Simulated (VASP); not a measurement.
# A VASP 6.6.1 single-point calculation on CsI

INCAR

```
IBRION = -1
NBANDS = 15
LWAVE = .FALSE.
ISIF = 2
ISMEAR = 0
LASPH = .TRUE.
ENCUT = 520
NELM = 54
LCHARG = .FALSE.
ISPIN = 2
EDIFF = 1E-7
LREAL = .FALSE.
PREC = Accurate
NSW = 0
GGA = PE
SIGMA = 0.1
MAGMOM = 1 1
```

KPOINTS

```
KPOINTS created by Atomic Simulation Environment
0
Gamma
6 6 6
0 0 0
```

POSCAR

```
Cs I
 1.0000000000000000
     0.0000000000000000    3.8932108015000000    3.6985502613999999
     3.8932108015000000    0.0000000000000000    3.6985502613999999
     3.8932108015000000    3.8932108015000000    0.0000000000000000
 Cs  I
   1   1
Cartesian
  0.0000000000000000  0.0000000000000000  0.0000000000000000
  3.8932108014999995  3.8932108014999995  3.6985502613999999
```

The recommended PBE PAW datasets give the neutral cell 16 valence electrons.

Command

```
mpirun -np 1 vasp_std
```

OSZICAR

```
N       E                     dE             d eps       ncg     rms          rms(c)
DAV:   1     0.896129107737E+02    0.89613E+02   -0.60173E+03  1800   0.862E+02
DAV:   2     0.303561728396E+01   -0.86577E+02   -0.79098E+02  2605   0.137E+02
DAV:   3    -0.518060446151E+01   -0.82162E+01   -0.81865E+01  2332   0.472E+01
DAV:   4    -0.530359973973E+01   -0.12300E+00   -0.12298E+00  2354   0.705E+00
DAV:   5    -0.530498859825E+01   -0.13889E-02   -0.13888E-02  2453   0.738E-01    0.383E+00
DAV:   6    -0.545050050617E+01   -0.14551E+00   -0.25434E-01  2192   0.259E+00    0.161E+00
DAV:   7    -0.545013142593E+01    0.36908E-03   -0.94406E-02  1814   0.156E+00    0.133E+00
DAV:   8    -0.545764782394E+01   -0.75164E-02   -0.15973E-02  2346   0.638E-01    0.747E-01
DAV:   9    -0.546462688548E+01   -0.69791E-02   -0.62382E-03  1828   0.413E-01    0.278E-01
DAV:  10    -0.546776185892E+01   -0.31350E-02   -0.19445E-03  1898   0.274E-01    0.839E-02
DAV:  11    -0.546820083088E+01   -0.43897E-03   -0.19167E-04  2200   0.927E-02    0.612E-02
DAV:  12    -0.546844612821E+01   -0.24530E-03   -0.13925E-04  1835   0.700E-02    0.269E-02
DAV:  13    -0.546852039834E+01   -0.74270E-04   -0.83655E-05  1863   0.548E-02    0.602E-03
DAV:  14    -0.546852260341E+01   -0.22051E-05   -0.23427E-06  2374   0.119E-02    0.231E-03
DAV:  15    -0.546852415946E+01   -0.15561E-05   -0.13549E-06  1814   0.729E-03    0.116E-03
DAV:  16    -0.546852442223E+01   -0.26278E-06   -0.29569E-07  2071   0.352E-03    0.436E-04
DAV:  17    -0.546852445253E+01   -0.30293E-07   -0.16724E-08  1691   0.996E-04
   1 F= -.54685245E+01 E0= -.54685245E+01  d E =-.757487E-13  mag=     0.0000
```

Standard output (part)

```
POSCAR found type information on POSCAR CsI
 POSCAR found :  2 types and       2 ions
 LDA part: xc-table for (Slater+PW92), standard interpolation
 POSCAR, INCAR and KPOINTS ok, starting setup
 WAVECAR not read
 entering main loop
```

It converged. Results: pressure 0.9 GPa; magnetic moment of the cell 0.00 μB.

On sound settings PBE gives a gap of 3.94 eV on its mesh and a pressure of 0.9 GPa for the intended cell.

The run took about 97 s on one core of a shared host (Intel Xeon Platinum 8488C) and held 0.33 GiB at most.
